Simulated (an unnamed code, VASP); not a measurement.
Two plane-wave programs on AlCl

INCAR

```
SYSTEM = AlCl
PREC     = Accurate       ! precision mode
ENCUT    = 520            ! plane-wave cutoff, eV
EDIFF    = 1E-6           ! SCF threshold, eV
ISMEAR   = -1             ! smearing method
SIGMA    = 0.05           ! smearing width, eV
LREAL    = .False.        ! projectors in reciprocal space
LASPH    = .True.         ! aspherical terms in the spheres
NELM     = 60             ! most SCF steps
ALGO     = Normal         ! electronic algorithm
ISIF     = 2              ! what is computed and relaxed
LWAVE    = .False.        ! write WAVECAR
LCHARG   = .False.        ! write CHGCAR
GGA      = PE             ! functional
IBRION   = 2              ! ionic algorithm
NSW      = 60             ! ionic steps
EDIFFG   = -0.02          ! ionic threshold
```

File KPOINTS:

```
Automatic mesh
0
Gamma
  8 8 8
  0 0 0
```

The input POSCAR:

```
AlCl
1.0
    0.0000000000      2.8486347600      2.8486347600
    2.8486347600      0.0000000000      2.8486347600
    2.8486347600      2.8486347600      0.0000000000
Al Cl
1 1
Direct
    0.5000000000      0.5000000000      0.5000000000
    0.0000000000      0.0000000000      0.0000000000
```

The input input.yaml:

```yaml
crystal:
  lattice:
    - [0.0, 2.84863476, 2.84863476]
    - [2.84863476, 0.0, 2.84863476]
    - [2.84863476, 2.84863476, 0.0]
  atoms:
    - { symbol: Al, position: [0.5, 0.5, 0.5] }
    - { symbol: Cl, position: [0.0, 0.0, 0.0] }
hamiltonian:
  xc: pbe
  pseudopotentials: { kind: paw }
kpoints:
  mp_grid: { grid: [8, 8, 8] }
scf:
  occupations: { method: fermi_dirac, width: 0.05 }
output:
  forces: true
  stress: true
  eigenvalues: true
  write_density: true
  write_potential: true
  elf: true
  volumetric_format: npy
relax:
  f_tol: 0.01
  max_steps: 40
```

Change from the starting cell: strain = 0.0.

Alike in both runs: task relaxation of the atoms; functional PBE; k mesh 8 × 8 × 8; occupations fermi-dirac, width 0.05 eV; no spin polarisation.

|  | VASP | unnamed code |
| --- | --- | --- |
| version | VASP 6.6.1 | unnamed code |
| potentials or method | VASP PAW PBE potentials, release 64 (Al, Cl) | unnamed-code PAW |
| plane-wave cutoff (eV) | 520 | 420 |
| valence electrons in the cell | 10 | 10 |

|  | VASP | unnamed code | unnamed code less VASP |
| --- | --- | --- | --- |
| gap on the k mesh at the Fermi level, each at its own relaxed structure (eV) | 0.53 | 0.53 | +0.006 |

Caveats: the relaxation stopped at its first step, so nothing moved. A k mesh can miss the band edges.

How long it took:

|  | VASP | unnamed code |
| --- | --- | --- |
| wall time | not given | 1.7 s |
| run on | 1 core | 2 threads |
| processor | Intel Xeon 6975P-C (Granite Rapids) | Arm Neoverse V1 |
| launch command | `mpirun -np 1 vasp_std > vasp.out` | `dft run input.yaml --threads 2 --pin off --max-ram 5632MiB --backend cpu --events-out ev --progress --plain --runs-dir out` |

Each run was timed once on a shared host, so it is rough. The unnamed code's time covers its whole relaxation. The unnamed code was a development build. These times show the scale of the cost.
